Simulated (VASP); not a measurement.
```yaml
crystal:
  lattice:
    - [3.96873, 0.00000, 0.00000]
    - [0.00000, 3.98734, 0.00000]
    - [0.00000, 0.00000, 5.04224]
  atoms:
    - { symbol: Pb, position: [0.50000, 0.00000, 0.76500] }
    - { symbol: Pb, position: [0.00000, 0.50000, 0.23500] }
    - { symbol: O, position: [0.50000, 0.50000, 0.00000] }
    - { symbol: O, position: [0.01020, 0.00000, 0.00000] }
```

The base run (VASP): PBE GGA, plane waves, VASP's PBE PAW potentials (set 64). Settings: 520 eV cut-off, 5×5×4 Γ-centred mesh, Gaussian smearing of 0.050 eV, potentials Pb_d O.

One setting is varied; ΔE counts from the most expensive setting. The base run took about 40 core-seconds. Times come from single runs on busy shared machines, so they are rough: good to a factor of about 2.

The pressure holds a Pulay error that falls with the cut-off, as the column shows.

```json
[
 {"setting": "ENCUT = 250", "cost over the base run": "about 1/2", "electronic steps": "15", "ΔE (meV/atom)": "-160.4", "pressure (GPa)": "-35.96"},
 {"setting": "ENCUT = 275", "cost over the base run": "about 1/2", "electronic steps": "15", "ΔE (meV/atom)": "-75.6", "pressure (GPa)": "-23.67"},
 {"setting": "ENCUT = 375", "cost over the base run": "within a factor of 2", "electronic steps": "16", "ΔE (meV/atom)": "-10.5", "pressure (GPa)": "-0.09"},
 {"setting": "ENCUT = 450", "cost over the base run": "within a factor of 2", "electronic steps": "15", "ΔE (meV/atom)": "1.0", "pressure (GPa)": "3.99"},
 {"setting": "ENCUT = 475", "cost over the base run": "within a factor of 2", "electronic steps": "15", "ΔE (meV/atom)": "2.3", "pressure (GPa)": "4.33"},
 {"setting": "base run", "cost over the base run": "reference", "electronic steps": "15", "ΔE (meV/atom)": "3.0", "pressure (GPa)": "4.51"},
 {"setting": "ENCUT = 550", "cost over the base run": "within a factor of 2", "electronic steps": "15", "ΔE (meV/atom)": "2.8", "pressure (GPa)": "4.51"},
 {"setting": "ENCUT = 800", "cost over the base run": "about 2 times", "electronic steps": "15", "ΔE (meV/atom)": "0.0", "pressure (GPa)": "4.54"}
]
```

Left out are runs that failed, have no time on record or changed the cell.

The compound is PbO in the litharge structure. The cell was not relaxed at this level, it is distorted from the ideal structure.
